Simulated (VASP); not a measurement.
# TaMoSeS3 (an interface model) in VASP: a series of runs

One crystal, TaMoSeS3 (an interface model), is run at these levels: PBEsol+D4; tasks: single point, relaxation of the atoms.

Program: VASP 6.6.1. These are calculated values, not measurements. Logs are shortened: lines on timing, memory, paths and dates and some standing lists are left out, and cuts for length are marked.

### Step 1. The crystal as given

The cell holds a interface, 6 atoms: a = 3.236 Å, b = 3.236 Å, c = 24.520 Å, α = 90.00°, β = 90.00°, γ = 120.00°.

The cell was built by a generator and needn't be a form met in nature.

### Step 2. Single point, PBEsol+D4

File INCAR:

```
SYSTEM = TaMoSeS3
ALGO = Fast
DIPOL = 0.5 0.5 0.499
EDIFF = 1E-6
ENCUT = 520
GGA = PS
IDIPOL = 3
ISIF = 2
ISMEAR = 0
IVDW = 13
LASPH = .True.
LCHARG = .True.
LDIPOL = .True.
LELF = .True.
LREAL = .False.
LVACPOTAV = .True.
LVHAR = .True.
LWAVE = .False.
NBANDS = 34
NELM = 100
PREC = Accurate
SIGMA = 0.04
```

File KPOINTS:

```
k-points
0
Gamma
  12 12 1
  0 0 0
```

File POSCAR:

```
TaMoSeS3
1.0
    3.2356011325      0.0000000000      0.0000000000
   -1.6178005663      2.8021127773      0.0000000000
    0.0000000000      0.0000000000     24.5200000000
S Ta Mo Se
3 1 1 1
Direct
    0.6666666667      0.3333333333      0.3015652043
    0.6666666667      0.3333333333      0.4300863930
    0.6666666667      0.3333333333      0.5676602587
    0.3333333333      0.6666666667      0.3660384019
    0.3333333333      0.6666666667      0.6291157487
    0.6666666667      0.3333333333      0.6977852171
```

Potentials or basis: VASP PAW PBE potentials, release 64 (S, Ta_pv, Mo_sv, Se).

Command:

```console
$ cat potpaw_PBE.64/S/POTCAR potpaw_PBE.64/Ta_pv/POTCAR potpaw_PBE.64/Mo_sv/POTCAR potpaw_PBE.64/Se/POTCAR > POTCAR
$ mpirun -np 1 vasp_std > vasp.out
```

OUTCAR:

```text
SYSTEM = TaMoSeS3
   EDIFF = 1E-6
   ENCUT = 520
   GGA = PS
   ISIF = 2
   ISMEAR = 0
   IVDW = 13
   LASPH = .True.
   LREAL = .False.
   NELM = 100
   PREC = Accurate

 ion  position               nearest neighbor table
   1  0.667  0.333  0.302-   4 2.45   4 2.45   4 2.45
   2  0.667  0.333  0.430-   4 2.44   4 2.44   4 2.44
   3  0.667  0.333  0.568-   5 2.40   5 2.40   5 2.40
   4  0.333  0.667  0.366-   2 2.44   2 2.44   2 2.44   1 2.45   1 2.45   1 2.45
   5  0.333  0.667  0.629-   3 2.40   3 2.40   3 2.40   6 2.51   6 2.51   6 2.51
   6  0.667  0.333  0.698-   5 2.51   5 2.51   5 2.51

  LATTYP: Found a hexagonal cell.
 ALAT       =     3.2356011325
 C/A-ratio  =     7.5781899548

  Lattice vectors:

 A1 = (   3.2356011325,   0.0000000000,   0.0000000000)
 A2 = (  -1.6178005663,   2.8021127773,   0.0000000000)
 A3 = (   0.0000000000,   0.0000000000,  24.5200000000)

Analysis of symmetry for initial positions (statically):
=====================================================================
 Subroutine PRICEL returns:
 Original cell was already a primitive cell.

 Routine SETGRP: Setting up the symmetry group for a
 hexagonal supercell.

 Subroutine GETGRP returns: Found  6 space group operations
 (whereof  6 operations were pure point group operations)
 out of a pool of 24 trial point group operations.

The static configuration has the point symmetry C_3v.

Analysis of symmetry for dynamics (positions and initial velocities):
=====================================================================
 Subroutine PRICEL returns:
 Original cell was already a primitive cell.

 Routine SETGRP: Setting up the symmetry group for a
 hexagonal supercell.

 Subroutine GETGRP returns: Found  6 space group operations
 (whereof  6 operations were pure point group operations)
 out of a pool of 24 trial point group operations.

The dynamic configuration has the point symmetry C_3v.

 Subroutine INISYM returns: Found  6 space group operations
 (whereof  6 operations are pure point group operations),
 and found     1 'primitive' translations

----------------------------------------------------------------------------------------

                                     Primitive cell

  volume of cell :     222.3111

  direct lattice vectors                    reciprocal lattice vectors
     3.235601132  0.000000000  0.000000000     0.309061581  0.178436787  0.000000000
    -1.617800566  2.802112777  0.000000000     0.000000000  0.356873573  0.000000000
     0.000000000  0.000000000 24.520000000     0.000000000  0.000000000  0.040783034

  length of vectors
     3.235601132  3.235601133 24.520000000     0.356873573  0.356873573  0.040783034

  position of ions in fractional coordinates (direct lattice)
     0.666666667  0.333333333  0.301565204
     0.666666667  0.333333333  0.430086393
     0.666666667  0.333333333  0.567660259
     0.333333333  0.666666667  0.366038402
     0.333333333  0.666666667  0.629115749
     0.666666667  0.333333333  0.697785217

  ion indices of the primitive-cell ions
   primitive index   ion index
                 1           1
                 2           2
                 3           3
                 4           4
                 5           5
                 6           6

----------------------------------------------------------------------------------------

 KPOINTS: k-points

Automatic generation of k-mesh.
 Grid dimensions read from file:
 generate k-points for:   12   12    1

 Generating k-lattice:

  Cartesian coordinates                     Fractional coordinates (reciprocal lattice)
     0.025755132  0.014869732  0.000000000     0.083333333 -0.000000000  0.000000000
     0.000000000  0.029739464  0.000000000     0.000000000  0.083333333  0.000000000
     0.000000000  0.000000000  0.040783034     0.000000000  0.000000000  1.000000000

  Length of vectors
     0.029739464  0.029739464  0.040783034

  Shift w.r.t. Gamma in fractional coordinates (k-lattice)
     0.000000000  0.000000000  0.000000000

 Subroutine IBZKPT returns following result:
 ===========================================

 Found     19 irreducible k-points:

 Following reciprocal coordinates:
            Coordinates               Weight
  0.000000  0.000000  0.000000      1.000000
  0.083333 -0.000000  0.000000      6.000000
  0.166667 -0.000000  0.000000      6.000000
  0.250000 -0.000000  0.000000      6.000000
  0.333333  0.000000  0.000000      6.000000
  0.416667 -0.000000  0.000000      6.000000
[... 11 lines left out ...]
  0.333333  0.250000  0.000000     12.000000
  0.333333  0.333333  0.000000      2.000000
   k-points           NKPTS =     19   k-points in BZ     NKDIM =     19   number of bands    NBANDS=     34
   number of dos      NEDOS =    301   number of ions     NIONS =      6
   total plane-waves  NPLWV = 110592
   dimension x,y,z NGX =    24 NGY =   24 NGZ =  192
   dimension x,y,z NGXF=    48 NGYF=   48 NGZF=  384
   ions per type =               3   1   1   1
   NGX,Y,Z   is equivalent  to a cutoff of  12.33, 12.33, 13.02 a.u.
   NGXF,Y,Z  is equivalent  to a cutoff of  24.66, 24.66, 26.04 a.u.
 SYSTEM =  TaMoSeS3
   PREC   = accura    normal or accurate (medium, high low for compatibility)
   ISTART =      0    job   : 0-new  1-cont  2-samecut
   ICHARG =      2    charge: 1-file 2-atom 10-const
   ISPIN  =      1    spin polarized calculation?
   LNONCOLLINEAR =      F non collinear calculations
   LSORBIT =      F    spin-orbit coupling
   LASPH  =      T    aspherical Exc in radial PAW
   ENCUT  =  520.0 eV  38.22 Ry    6.18 a.u.   6.02  6.02 45.59*2*pi/ulx,y,z
   NELM   =    100;   NELMIN=  2; NELMDL= -5     # of ELM steps
   EDIFF  = 0.1E-05   stopping-criterion for ELM
   LREAL  =      F    real-space projection
   EDIFFG = 0.1E-04   stopping-criterion for IOM
   NSW    =      0    number of steps for IOM
   IBRION =     -1    ionic relax: 0-MD 1-quasi-New 2-CG
   NFREE  =      0    steps in history (QN), initial steepest desc. (CG)
   ISIF   =      2    stress and relaxation
   ISYM   =      2    0-nonsym 1-usesym 2-fastsym
   POTIM  = 0.5000    time-step for ionic-motion
   TEBEG  =    0.0;   TEEND  =   0.0 temperature during run
   PSTRESS=    0.0 pullay stress
   NELECT =      49.0000    total number of electrons
   NUPDOWN=      -1.0000    fix difference up-down
   EMIN   =  10.00;   EMAX   =-10.00  energy-range for DOS
   EFERMI =   0.00;   METHOD = LEGACY
   ISMEAR =     0;   SIGMA  =   0.04  broadening in eV -4-tet -1-fermi 0-gaus
   EFERMI_NEDOS =   21; number of points for ismear=-14 and -15
   IALGO  =     68    algorithm
   IMIX   =      4    mixing-type and parameters
     AMIX     =   0.40;   BMIX     =  1.00
     AMIX_MAG =   1.60;   BMIX_MAG =  1.00
  volume/ion in A,a.u.               =      37.05       250.04
  Fermi-wavevector in a.u.,A,eV,Ry     =   0.988902  1.868753 13.305502  0.977927
  Thomas-Fermi vector in A             =   2.120462
   LORBIT       =      0    0 simple, 1 ext, 2 COOP (PROOUT), +10 PAW based schemes
   GGA     = PS    functional components
   LHFCALC =     F    Hartree Fock is set to
   AEXX    =    0.0000 exact exchange contribution
   IVDW    =    13    specifies the selected vdW correction
   LEPSILON=     F    determine dielectric tensor
   LRPA    =     F    only Hartree local field effects (RPA)
 non-spin polarized calculation
 RMM-DIIS sequential band-by-band and
 Gauss-broadening in eV      SIGMA  =   0.04
  energy-cutoff  :      520.00
  volume of cell :      222.31
 maximum number of plane-waves:      6043
   NGX = 13   NGY = 13   NGZ = 91

 dipolmoment           0.000000      0.000000      0.988431 electrons x Angstroem

 number of electron      49.0000002 magnetization

 dipolmoment           0.000000      0.000000     -0.057197 electrons x Angstroem

 Free energy of the ion-electron system (eV)
  ---------------------------------------------------
  ext. energy  EPLUGINS =         0.00000000
  ---------------------------------------------------
  free energy    TOTEN  =       -47.03277964 eV

  energy without entropy =      -47.03094632  energy(sigma->0) =      -47.03186298

 E-fermi :   0.2955     XC(G=0):  -5.9308

 val. band max:        0.2774045902   @ k =   0.2500  -0.0000   0.0000
 cond. band min:       0.4169902640   @ k =   0.3333   0.1667   0.0000
 fundamental gap:      0.1395856738
 Fermi energy:         0.2955367515

 k-point     1 :       0.0000    0.0000    0.0000
  band No.  band energies     occupation
      1     -60.9080      2.00000
      2     -35.1068      2.00000
      3     -34.8987      2.00000
      4     -34.8987      2.00000
      5     -33.9373      2.00000
      6     -33.7516      2.00000
[... 26 lines left out ...]
     33       3.9120      0.00000
     34       5.4835      0.00000

 k-point     2 :       0.0833   -0.0000    0.0000
  band No.  band energies     occupation
      1     -60.9059      2.00000
      2     -35.1024      2.00000
      3     -34.9208      2.00000
      4     -34.9037      2.00000
      5     -33.9318      2.00000
      6     -33.7803      2.00000
[... 26 lines left out ...]
     33       4.1143      0.00000
     34       5.9686      0.00000

 k-point     3 :       0.1667   -0.0000    0.0000
  band No.  band energies     occupation
      1     -60.9003      2.00000
      2     -35.0902      2.00000
      3     -34.9808      2.00000
      4     -34.9174      2.00000
      5     -33.9169      2.00000
      6     -33.8577      2.00000
[... 26 lines left out ...]
     33       4.6481      0.00000
     34       5.3335      0.00000

 k-point     4 :       0.2500   -0.0000    0.0000
  band No.  band energies     occupation
      1     -60.8926      2.00000
      2     -35.0735      2.00000
      3     -35.0618      2.00000
      4     -34.9361      2.00000
      5     -33.9616      2.00000
      6     -33.8964      2.00000
[... 26 lines left out ...]
     33       5.2089      0.00000
     34       7.0780      0.00000

 k-point     5 :       0.3333    0.0000    0.0000
  band No.  band energies     occupation
      1     -60.8848      2.00000
      2     -35.1418      2.00000
      3     -35.0567      2.00000
      4     -34.9547      2.00000
      5     -34.0635      2.00000
      6     -33.8758      2.00000
[... 436 lines left out ...]
 k-point    17 :       0.2500    0.2500    0.0000
  band No.  band energies     occupation
      1     -60.8771      2.00000
      2     -35.1616      2.00000
      3     -35.0399      2.00000
      4     -35.0341      2.00000
      5     -34.0881      2.00000
      6     -33.9260      2.00000
[... 26 lines left out ...]
     33       6.2793      0.00000
     34       6.8988      0.00000

 k-point    18 :       0.3333    0.2500    0.0000
  band No.  band energies     occupation
      1     -60.8743      2.00000
      2     -35.1658      2.00000
      3     -35.0661      2.00000
      4     -35.0338      2.00000
      5     -34.0930      2.00000
      6     -33.9673      2.00000
[... 26 lines left out ...]
     33       6.2887      0.00000
     34       6.5772      0.00000

 k-point    19 :       0.3333    0.3333    0.0000
  band No.  band energies     occupation
      1     -60.8732      2.00000
      2     -35.1426      2.00000
      3     -35.1027      2.00000
      4     -35.0316      2.00000
      5     -34.0618      2.00000
      6     -34.0157      2.00000
[... 26 lines left out ...]
     33       6.6948      0.00000
     34       6.8449      0.00000

------------------------ aborting loop because EDIFF is reached ----------------------------------------

  DFT-D4 for vdW energy calculation

  Edisp (eV):   -1.08573

  FORCE on cell =-STRESS in cart. coord.  units (eV):
  Direction    XX          YY          ZZ          XY          YZ          ZX
  --------------------------------------------------------------------------------------
  -------------------------------------------------------------------------------------
  Total       0.12240     0.12240     0.12007    -0.00000     0.00000     0.00000
  in kB       0.88216     0.88216     0.86535    -0.00000     0.00000     0.00000
  external pressure =        0.88 kB  Pullay stress =        0.00 kB

 VOLUME and BASIS-vectors are now :
 -----------------------------------------------------------------------------
  energy-cutoff  :      520.00
  volume of cell :      222.31
      direct lattice vectors                 reciprocal lattice vectors
     3.235601132  0.000000000  0.000000000     0.309061581  0.178436787  0.000000000
    -1.617800566  2.802112777  0.000000000     0.000000000  0.356873573  0.000000000
     0.000000000  0.000000000 24.520000000     0.000000000  0.000000000  0.040783034

 POSITION                                       TOTAL-FORCE (eV/Angst)
 -----------------------------------------------------------------------------------
      1.61780      0.93404      7.39438        -0.000000     -0.000000     -0.019986
      1.61780      0.93404     10.54572        -0.000000      0.000000      0.022776
      1.61780      0.93404     13.91903         0.000000     -0.000000      0.003214
     -0.00000      1.86808      8.97526         0.000000      0.000000     -0.006856
     -0.00000      1.86808     15.42592         0.000000      0.000000     -0.046070
      1.61780      0.93404     17.10969        -0.000000      0.000000      0.046922
 -----------------------------------------------------------------------------------
    total drift:                                0.000000      0.000000     -0.000918

  FREE ENERGIE OF THE ION-ELECTRON SYSTEM (eV)
  ---------------------------------------------------
  free  energy   TOTEN  =       -48.1185100231 eV

  energy  without entropy=      -48.1166767039  energy(sigma->0) =      -48.11759336

 vacuum level on the upper side and lower side of the slab         5.147         6.288
```

Wall time 2.6 min (1 thread of AMD EPYC 9R45 (Zen 5), shared host); peak memory 0.4 GiB.

Results:

| Property | Result |
| --- | --- |
| Free energy | -48.1185 eV |
| Largest force | 0.047 eV/Å |
| Band gap on the k mesh | none (metal or under the smearing width) |
| Dispersion energy per atom | -0.181 eV |
| Work function of the upper face | 4.85 eV |
| Work function of the lower face | 5.99 eV |

Forces in eV/Å, atoms in the order of the input:
```
S    0.000  0.000 -0.020
S    0.000  0.000  0.023
S    0.000  0.000  0.003
Ta   0.000  0.000 -0.007
Mo   0.000  0.000 -0.046
Se   0.000  0.000  0.047
```

Caveat: the PAW data sets were made with another functional, which shifts forces and pressure a little.

### Step 3. Relaxation of the atoms, PBEsol+D4

File INCAR:

```
  PREC = Accurate
  ENCUT = 520
  EDIFF = 1E-6
  ISMEAR = 0
  SIGMA = 0.04
  LREAL = False
  LASPH = True
  NELM = 100
  ALGO = Fast
  ISIF = 2
  LWAVE = False
  LCHARG = False
  LDIPOL = True
  IDIPOL = 3
  DIPOL = 0.5 0.5 0.499
  GGA = PS
  IVDW = 13
  IBRION = 2
  NSW = 90
  EDIFFG = -0.006
```

File KPOINTS:

```
regular mesh
0
Gamma
  12 12 1
```

File POSCAR:

```
TaMoSeS3
1.0
    3.2356011554      0.0000000000      0.0000000000
   -1.6178005777      2.8021127575      0.0000000000
    0.0000000000      0.0000000000     24.5200000000
S Ta Mo Se
3 1 1 1
Selective dynamics
Direct
    0.6666670000      0.3333330000      0.3058727569  F F T
    0.6666670000      0.3333330000      0.4331158238  T T T
    0.6666670000      0.3333330000      0.5636215334  F F T
    0.3333330000      0.6666670000      0.3694942904  T T T
    0.3333330000      0.6666670000      0.6260195759  T T T
    0.6666670000      0.3333330000      0.6941272431  T T T
```

Potentials or basis: VASP PAW PBE potentials, release 64 (S, Ta_pv, Mo_sv, Se).

Command:

```console
$ cat potpaw_PBE.64/S/POTCAR potpaw_PBE.64/Ta_pv/POTCAR potpaw_PBE.64/Mo_sv/POTCAR potpaw_PBE.64/Se/POTCAR > POTCAR
$ mpirun -np 1 vasp_std > vasp.out
```

Wall time 18 min (1 thread of AMD EPYC 9R45 (Zen 5), shared host); peak memory 0.41 GiB.

Results (log left out):

- Free energy: -48.1186 eV
- Energy gained by relaxing: 3.5 meV/atom
- Ionic steps: 28
- Band gap on the k mesh: none (metal or under the smearing width)
- Dispersion energy per atom: -0.181 eV

Step by step:
```tsv
step	energy change (eV)	largest force (eV/Å)	pressure (GPa)
1	0.0000	0.5730	0.47
2	-0.0047	0.6718	0.24
3	-0.0112	0.1616	0.32
4	-0.0129	0.0471	0.22
5	-0.0129	0.0500	0.20
6	-0.0133	0.0576	0.20
7	-0.0142	0.0790	0.21
8	-0.0152	0.1541	0.23
9	-0.0141	0.3992	0.27
10	-0.0153	0.2186	0.24
11	-0.0154	0.2171	0.24
12	-0.0157	0.2096	0.24
13	-0.0161	0.1976	0.23
14	-0.0169	0.1748	0.23
15	-0.0183	0.1274	0.22
16	-0.0201	0.0966	0.20
17	-0.0196	0.1653	0.18
18	-0.0204	0.1293	0.19
19	-0.0204	0.1248	0.19
20	-0.0208	0.0771	0.14
21	-0.0211	0.0280	0.05
22	-0.0211	0.0360	0.04
23	-0.0211	0.0472	0.02
24	-0.0211	0.0395	0.04
25	-0.0211	0.0064	0.02
26	-0.0211	0.0074	0.02
27	-0.0211	0.0071	0.02
28	-0.0211	0.0025	0.02
```

Final structure:
```
CELL_PARAMETERS angstrom
3.23560 0.00000 0.00000
-1.61780 2.80211 0.00000
0.00000 0.00000 24.52000
ATOMIC_POSITIONS crystal
S 0.66667 0.33333 0.30135
S 0.66667 0.33333 0.42997
S 0.66667 0.33333 0.56780
Ta 0.33333 0.66667 0.36586
Mo 0.33333 0.66667 0.62924
Se 0.66667 0.33333 0.69804
```

Levels at points of the mesh, in eV from the Fermi level:
| k point | band 22 | band 23 | band 24 | band 25 | band 26 | band 27 |
| --- | --- | --- | --- | --- | --- | --- |
| (0.00, 0.00, 0.00) | -1.01 | -1.01 | -0.36 | 1.02 | 2.37 | 2.37 |
| (0.50, 0.00, 0.00) | -1.28 | -1.06 | -0.95 | -0.25 | 1.61 | 2.04 |

Caveat: the PAW data sets were made with another functional, which shifts forces and pressure a little. Spin-orbit coupling is left out, which matters for the levels of Ta.
